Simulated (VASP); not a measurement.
# Band edges against the vacuum: H-terminated Si(111), part 2 of 3

Aim: ionisation energy and electron affinity of H-terminated Si(111), from a slab and a bulk run lined up through core potentials.

VASP 6.6.1, plane waves and PAW; the level of theory is named at each step.

So far, gap on the k-mesh (eV): step 3 (band edges of the bulk) 0.614.

**4. Surface relaxation**

This step: PBE; plane waves and PAW (Si, H) (VASP 6.6.1).

System of this step: H-terminated Si(111). The cell holds 8 atoms: 6 Si and 2 H. Its edges and angles: a = 3.867 Å, b = 3.867 Å, c = 26.044 Å, α = 90.0°, β = 90.0°, γ = 60.0°. It derives from Si. 6 layers of Si at this functional's lattice, H on top and H below. Vacuum lies along c.

All atoms relax at the fixed cell.

The input, INCAR:

```
SYSTEM = Si3H
PREC = Normal
ENCUT = 320
EDIFF = 1E-05
NELM = 120
ISMEAR = 0
SIGMA = 0.03
LREAL = .FALSE.
ALGO = Fast
GGA = PE
NBANDS = 21
LORBIT = 11
LWAVE = .FALSE.
LCHARG = .FALSE.
KPAR = 4
IBRION = 2
NSW = 60
ISIF = 2
EDIFFG = -0.03
POTIM = 0.4
MAXMIX = 40
IDIPOL = 3
LDIPOL = .TRUE.
DIPOL = 0.5 0.5 0.5
```

The input, POSCAR:

```
Si3H
1.0
    3.8669468306      0.0000000000      0.0000000000
    1.9334734153      3.3488741904      0.0000000000
    0.0000000000      0.0000000000     26.0440349481
Si H
6 2
Direct
    0.0000000000      0.0000000000      0.3636149300
    0.3333333300      0.3333333300      0.3939227200
    0.3333333300      0.3333333300      0.4848461000
    0.6666666700      0.6666666700      0.5151539000
    0.6666666700      0.6666666700      0.6060772800
    0.0000000000      0.0000000000      0.6363850700
    0.0000000000      0.0000000000      0.3071720700
    0.0000000000      0.0000000000      0.6928279300
```

The input, KPOINTS:

```
Automatic mesh
0
Gamma
9 9 1
0 0 0
```

Potentials, in the order of the species: Si and H (PBE family, release 64).

The run is started by

```
$ mpirun -np 4 vasp_std
```

Log:

```text
[banner, memory and clock lines left out]
running    4 mpi-ranks, on    1 nodes
 distrk:  each k-point on    1 cores,    4 groups
 distr:  one band on    1 cores,    1 groups

 POSCAR found type information on POSCAR SiH
 POSCAR found :  2 types and       8 ions
 LDA part: xc-table for (Slater+PW92), standard interpolation
 POSCAR, INCAR and KPOINTS ok, starting setup
 FFT: planning ... GRIDC
 FFT: planning ... GRID_SOFT
 FFT: planning ... GRID
 WAVECAR not read
 entering main loop
       N       E                     dE             d eps       ncg     rms          rms(c)
DAV:   1     0.866028009116E+02    0.86603E+02   -0.67660E+03   504   0.614E+02
DAV:   2    -0.322983721013E+02   -0.11890E+03   -0.11642E+03   735   0.141E+02
DAV:   3    -0.400318122599E+02   -0.77334E+01   -0.76665E+01   604   0.376E+01
DAV:   4    -0.402544196729E+02   -0.22261E+00   -0.22239E+00   830   0.795E+00
DAV:   5    -0.402587589333E+02   -0.43393E-02   -0.43392E-02   785   0.950E-01    0.979E+00
RMM:   6    -0.394730878060E+02    0.78567E+00   -0.37356E-01   504   0.247E+00    0.581E+00
RMM:   7    -0.390983087626E+02    0.37478E+00   -0.10271E+00   536   0.427E+00    0.620E-01
RMM:   8    -0.390887478843E+02    0.95609E-02   -0.88273E-02   511   0.139E+00    0.250E-01
RMM:   9    -0.390874383929E+02    0.13095E-02   -0.19281E-02   520   0.680E-01    0.198E-01
RMM:  10    -0.390865578673E+02    0.88053E-03   -0.56153E-03   539   0.370E-01    0.114E-01
RMM:  11    -0.390860495471E+02    0.50832E-03   -0.30321E-03   521   0.222E-01    0.480E-02
RMM:  12    -0.390861732410E+02   -0.12369E-03   -0.65631E-04   541   0.124E-01    0.267E-02
RMM:  13    -0.390869246696E+02   -0.75143E-03   -0.31111E-04   504   0.810E-02    0.196E-02
RMM:  14    -0.390870896458E+02   -0.16498E-03   -0.12193E-04   468   0.476E-02    0.729E-03
RMM:  15    -0.390872988759E+02   -0.20923E-03   -0.24846E-05   395   0.273E-02    0.377E-03
RMM:  16    -0.390873685559E+02   -0.69680E-04   -0.13108E-05   366   0.176E-02    0.198E-03
RMM:  17    -0.390874271503E+02   -0.58594E-04   -0.67227E-06   346   0.115E-02    0.116E-03
RMM:  18    -0.390874430622E+02   -0.15912E-04   -0.19966E-06   321   0.694E-03    0.156E-03
RMM:  19    -0.390874581130E+02   -0.15051E-04   -0.97538E-07   261   0.483E-03    0.500E-04
RMM:  20    -0.390874657519E+02   -0.76389E-05   -0.54657E-07   238   0.421E-03
   1 F= -.39087466E+02 E0= -.39087466E+02  d E =-.390875E+02
 curvature:   0.00 expect dE= 0.000E+00 dE for cont linesearch  0.000E+00
 trial: gam= 0.00000 g(F)=  0.793E-01 g(S)=  0.000E+00 ort = 0.000E+00 (trialstep = 0.100E+01)
 search vector abs. value=  0.793E-01
 bond charge predicted
       N       E                     dE             d eps       ncg     rms          rms(c)
DAV:   1    -0.391032965813E+02   -0.15838E-01   -0.10222E+00   594   0.538E+00    0.580E-01
RMM:   2    -0.391060623309E+02   -0.27657E-02   -0.54677E-02   514   0.140E+00    0.269E-01
RMM:   3    -0.391074999719E+02   -0.14376E-02   -0.10116E-02   531   0.608E-01    0.162E-01
RMM:   4    -0.391075012888E+02   -0.13169E-05   -0.23614E-03   529   0.297E-01    0.503E-02
RMM:   5    -0.391077446648E+02   -0.24338E-03   -0.66322E-04   560   0.147E-01    0.396E-02
RMM:   6    -0.391078064404E+02   -0.61776E-04   -0.12742E-04   495   0.642E-02    0.243E-02
RMM:   7    -0.391078082565E+02   -0.18160E-05   -0.34335E-05   392   0.324E-02
   2 F= -.39107808E+02 E0= -.39107808E+02  d E =-.203425E-01
[...]
3 F= -.39113508E+02 E0= -.39113508E+02  d E =-.260420E-01
[...]
4 F= -.39113499E+02 E0= -.39113499E+02  d E =-.260333E-01
 curvature:  -0.37 expect dE=-0.920E-04 dE for cont linesearch -0.106E-04
 ZBRENT: accuracy reached
 trial: gam= 0.02199 g(F)=  0.246E-03 g(S)=  0.000E+00 ort =-0.150E-02 (trialstep = 0.937E+00)
 search vector abs. value=  0.219E-03
 bond charge predicted
       N       E                     dE             d eps       ncg     rms          rms(c)
DAV:   1    -0.391136198096E+02   -0.12130E-03   -0.18801E-03   599   0.211E-01    0.191E-02
RMM:   2    -0.391136086005E+02    0.11209E-04   -0.10175E-04   509   0.586E-02    0.147E-02
RMM:   3    -0.391136284883E+02   -0.19888E-04   -0.25881E-05   388   0.307E-02    0.844E-03
RMM:   4    -0.391136300373E+02   -0.15489E-05   -0.10385E-05   330   0.175E-02
   5 F= -.39113630E+02 E0= -.39113630E+02  d E =-.131000E-03
 trial-energy change:   -0.000131  1 .order   -0.000129   -0.000200   -0.000057
 step:   1.3143(harm=  1.3143)  dis= 0.00195  next Energy=   -39.113639 (dE=-0.140E-03)
 reached required accuracy - stopping structural energy minimisation
```

Elapsed: 17 s, on 4 MPI ranks of Intel Xeon 6975P-C (Granite Rapids), shared host; peak memory 0.81 GiB.

OUTCAR, selected parts (step 4):

```text
  LATTYP: Found a hexagonal cell.
 ALAT       =     3.8669468306
 C/A-ratio  =     6.7350382844

 Subroutine GETGRP returns: Found 12 space group operations
 (whereof 12 operations were pure point group operations)

The static configuration has the point symmetry D_3d.

 Found     12 irreducible k-points:

   k-points           NKPTS =     12   k-points in BZ     NKDIM =     12   number of bands    NBANDS=     21

   dimension x,y,z NGX =    18 NGY =   18 NGZ =  120
   dimension x,y,z NGXF=    36 NGYF=   36 NGZF=  240

   ENCUT  =  320.0 eV  23.52 Ry    4.85 a.u.   5.64  5.64 37.99*2*pi/ulx,y,z

   NELECT =      26.0000    total number of electrons

 dipolmoment           0.000000      0.000000      0.000000 electrons x Angstroem

 E-fermi :  -0.8430

 k-point     1 :       0.0000    0.0000    0.0000
  band No.  band energies     occupation
    ...
      9      -1.8433      2.00000
     10      -1.4542      2.00000
     11      -1.4542      2.00000
     12      -0.9950      2.00000
     13      -0.9950      2.00000
     14       0.7738      0.00000
     15       1.1289      0.00000
     16       1.5839      0.00000
     17       2.1227      0.00000
     18       2.1227      0.00000
    ...

 k-point     2 :       0.1111   -0.0000    0.0000
  band No.  band energies     occupation
    ...
      9      -2.1518      2.00000
     10      -2.0395      2.00000
     11      -1.9082      2.00000
     12      -1.6996      2.00000
     13      -1.1785      2.00000
     14       1.4253      0.00000
     15       1.4888      0.00000
     16       1.8820      0.00000
     17       2.1977      0.00000
     18       2.4372      0.00000
    ...

  Total       -0.1872524     -0.1872524     -0.6540955     -0.0000000     -0.0000000      0.0000000
  in kB       -0.8895344     -0.8895344     -3.1072518     -0.0000000     -0.0000000      0.0000000
  external PRESSURE =      -1.6287736 kB  Pullay stress =       0.0000000 kB

  energy-cutoff  :      320.00
  volume of cell :      337.27
      direct lattice vectors                 reciprocal lattice vectors
     3.866946831  0.000000000  0.000000000     0.258601952 -0.149303907  0.000000000
     1.933473415  3.348874190  0.000000000     0.000000000  0.298607814  0.000000000
     0.000000000  0.000000000 26.044034948     0.000000000  0.000000000  0.038396508

 POSITION                                       TOTAL-FORCE (eV/Angst)
 -----------------------------------------------------------------------------------
      1.93347      3.34887      9.49191        -0.000000      0.000000     -0.000965
      1.93347      1.11629     10.25651         0.000000      0.000000      0.013028
      1.93347      1.11629     12.62474        -0.000000     -0.000000     -0.000805
      3.86695      2.23258     13.41930         0.000000      0.000000      0.000805
      3.86695      2.23258     15.78752        -0.000000     -0.000000     -0.013028
      1.93347      3.34887     16.55212         0.000000     -0.000000      0.000965
      5.80042      3.34887      7.98464         0.000000     -0.000000      0.028972
      0.00000      0.00000     18.05939        -0.000000     -0.000000     -0.028972
 -----------------------------------------------------------------------------------
    total drift:                               -0.000000      0.000000      0.000000

  FREE ENERGIE OF THE ION-ELECTRON SYSTEM (eV)
  ---------------------------------------------------
  free  energy   TOTEN  =       -39.1136300373 eV

  energy  without entropy=      -39.1136300373  energy(sigma->0) =      -39.11363004

 vacuum level on the upper side and lower side of the slab         3.558         3.558

 total charge
# of ion       s       p       d       tot
------------------------------------------
    1        0.742   0.960   0.000   1.702
    2        0.746   0.947   0.000   1.694
    3        0.749   0.932   0.000   1.681
    4        0.749   0.932   0.000   1.681
    5        0.746   0.947   0.000   1.694
    6        0.742   0.960   0.000   1.702
    7        0.560   0.012   0.000   0.572
    8        0.560   0.012   0.000   0.572
--------------------------------------------------
tot          5.594   5.702   0.000  11.297

[... 1 part as in an earlier step ...]

[... 7 further parts left out ...]
```

CONTCAR:

```
Si3H
   1.00000000000000
     3.8669468305999999    0.0000000000000000    0.0000000000000000
     1.9334734152999999    3.3488741904000001    0.0000000000000000
     0.0000000000000000    0.0000000000000000   26.0440349480999984
  Si              H
     6     2
Direct
     0.0000000000000000    1.0000000000000000    0.3644563621149189
     0.3333333300000021    0.3333333300000021    0.3938142839916910
     0.3333333300000021    0.3333333300000021    0.4847459216434958
     0.6666666699999979    0.6666666699999979    0.5152540783565043
     0.6666666699999979    0.6666666699999979    0.6061857160083091
     0.0000000000000000    1.0000000000000000    0.6355436378850811
     1.0000000000000000    1.0000000000000000    0.3065824226272945
     0.0000000000000000    0.0000000000000000    0.6934175773727055
```

The run keeps the 12 symmetry operations of its start, so it cannot find a distortion of lower symmetry.

Relaxation path:

| step | energy less that of the first step (eV) | largest force (eV/Å) |
| --- | --- | --- |
| 1 | 0.0000 | 0.8036 |
| 2 | -0.0203 | 0.3314 |
| 3 | -0.0260 | 0.0378 |
| 4 | -0.0260 | 0.0375 |
| 5 | -0.0262 | 0.0290 |

The atoms that moved most (Å):

| atom | dx | dy | dz | length |
| --- | --- | --- | --- | --- |
| Si6 | 0.000 | 0.000 | -0.022 | 0.022 |
| Si1 | 0.000 | 0.000 | 0.022 | 0.022 |
| H8 | 0.000 | 0.000 | 0.015 | 0.015 |
| H7 | 0.000 | 0.000 | -0.015 | 0.015 |

Final coordinates:

```
Si H
1.0
     3.86695    0.00000    0.00000
     1.93347    3.34887    0.00000
     0.00000    0.00000   26.04403
Si H
6 2
Direct
  0.00000 0.00000 0.36446
  0.33333 0.33333 0.39381
  0.33333 0.33333 0.48475
  0.66667 0.66667 0.51525
  0.66667 0.66667 0.60619
  0.00000 0.00000 0.63554
  0.00000 0.00000 0.30658
  0.00000 0.00000 0.69342
```

This step gave:

* electronic cycles: 38
* electrons: 26
* free energy (TOTEN): -39.11 eV
* Fermi energy: -0.843 eV
* dipole moment: 0, 0, 0 e·Å
* gap on the k-mesh: 1.155 eV
* least direct gap on the k-mesh: 1.769 eV

The run ended after 5 ionic steps, 0.026 eV below its first step, once the forces on the free atoms met EDIFFG = -0.03.

[end of part 2 of 3]

[Lines on the potential files, build, host, timing and source positions are cut from VASP's logs without a mark.]

[Logs are printed without paths, hosts, clocks, repeated set-up lines and the standing remarks that a program may print on its own settings, such as how far it seeks lower states.]

[Hosts, paths, dates, database ids (printed as entryN), source tags and the programs' standing remarks are cut or masked in the printed files.]

[Runs that stopped without an error message from VASP are left out.]

[In band tables of VASP the shares of atoms and orbitals are scaled to a sum of 1 inside the atoms' spheres.]
